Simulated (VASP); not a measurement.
Consider the following.

```yaml
crystal:
  lattice:
    - [3.20312, 0.00000, 0.00000]
    - [0.00000, 3.20312, 0.00000]
    - [0.00000, 0.00000, 3.20312]
  atoms:
    - { symbol: Ta, position: [0.00000, 0.00000, 0.00000] }
    - { symbol: As, position: [0.50000, 0.50000, 0.50000] }
```

All values below come from r2SCAN meta-GGA, VASP's PBE PAW potentials (set 64) (plane waves; VASP). Settings: 400 eV cut-off, 13×13×13 Γ-centred mesh, tetrahedra with Blöchl corrections, potentials Ta_pv As.

Task: The job: TaAs (relaxed from the CsCl structure, space group Pm-3m), 2 atoms, r2SCAN, static run, 400 eV, 13×13×13 Γ-centred mesh. Roughly how much core time does it take on a busy server core?

Result: About 4 core-minutes (one run on a shared machine, a rough figure). It had 84 irreducible k-points, 12 bands, up to 619 plane waves and 19 electronic steps.

The structure was generated: TaAs was put into the CsCl type (Pm-3m), which need not be its known phase. It was relaxed first.
